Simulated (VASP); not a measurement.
OSZICAR of a VASP run on CdI$_{2}$:

**OSZICAR**
```
       N       E                     dE             d eps       ncg     rms          rms(c)
DAV:   1     0.276385892551E+03    0.27639E+03   -0.15129E+04   616   0.707E+02
DAV:   2     0.113075419203E+02   -0.26508E+03   -0.25448E+03   746   0.193E+02
DAV:   3    -0.101983498683E+02   -0.21506E+02   -0.21391E+02   720   0.562E+01
DAV:   4    -0.107582284559E+02   -0.55988E+00   -0.55967E+00   776   0.915E+00
DAV:   5    -0.107660768388E+02   -0.78484E-02   -0.78481E-02   772   0.125E+00    0.847E+00
DAV:   6    -0.123485882000E+02   -0.15825E+01   -0.61455E+01   818   0.145E+01    0.106E+01
DAV:   7    -0.851437325576E+01    0.38342E+01   -0.21282E+01   754   0.537E+00    0.568E+00
DAV:   8    -0.959491834023E+01   -0.10805E+01   -0.15639E+01   730   0.353E+00    0.361E+00
DAV:   9    -0.861884997268E+01    0.97607E+00   -0.19422E+00   730   0.327E+00    0.219E+00
DAV:  10    -0.849728426717E+01    0.12157E+00   -0.29078E+00   752   0.170E+00    0.174E+00
DAV:  11    -0.842167781738E+01    0.75606E-01   -0.34002E-01   736   0.703E-01    0.626E-01
DAV:  12    -0.841599609155E+01    0.56817E-02   -0.11034E-01   738   0.420E-01    0.575E-01
DAV:  13    -0.842435155793E+01   -0.83555E-02   -0.15748E-01   738   0.343E-01    0.691E-01
DAV:  14    -0.840919872872E+01    0.15153E-01   -0.34663E-02   712   0.165E-01    0.179E-01
DAV:  15    -0.840850175751E+01    0.69697E-03   -0.37003E-04   698   0.583E-02    0.571E-02
DAV:  16    -0.840878629873E+01   -0.28454E-03   -0.44503E-05   726   0.251E-02    0.973E-02
DAV:  17    -0.840863408063E+01    0.15222E-03   -0.55323E-05   650   0.247E-02    0.181E-02
DAV:  18    -0.840881342747E+01   -0.17935E-03   -0.54554E-05   646   0.165E-02    0.308E-02
DAV:  19    -0.840886914556E+01   -0.55718E-04   -0.10862E-05   658   0.881E-03    0.288E-02
DAV:  20    -0.840891806333E+01   -0.48918E-04   -0.16783E-05   588   0.118E-02    0.839E-03
DAV:  21    -0.840895835744E+01   -0.40294E-04   -0.97868E-06   556   0.600E-03    0.254E-03
DAV:  22    -0.840897762620E+01   -0.19269E-04   -0.20910E-06   502   0.208E-03    0.143E-03
DAV:  23    -0.840899469257E+01   -0.17066E-04   -0.33285E-06   502   0.221E-03    0.115E-03
DAV:  24    -0.840899570545E+01   -0.10129E-05   -0.11071E-07   540   0.713E-04    0.353E-04
DAV:  25    -0.840899613158E+01   -0.42613E-06   -0.47275E-08   464   0.469E-04
   1 F= -.84089961E+01 E0= -.82870200E+01  d E =-.243952E+00
       N       E                     dE             ncg
       N       E                     dE             ncg
       N       E                     dE             ncg
       N       E                     dE             ncg
       N       E                     dE             ncg
       N       E                     dE             ncg
       N       E                     dE             ncg
       N       E                     dE             ncg
```

Which electronic solver shows in the log?

It is blocked Davidson (ALGO = Normal, or the opening steps of other solvers). The INCAR had ALGO = Normal.

Can the final energy be trusted as converged?

The run converged. It stopped with EDIFF = 1E-6, NELM = 100 (PBE GGA, plane waves, VASP's PBE PAW potentials (set 64)).  The cell holds a wide vacuum, so values per volume refer to the whole cell.

The cell is a hypothetical sheet: its vacuum cuts through a CdI$_{2}$ layer, leaving Cd bare on one face and a lone iodine plane on the other. The energy is converged for this unrelaxed cell, but isn't that of intact CdI$_{2}$ layers.
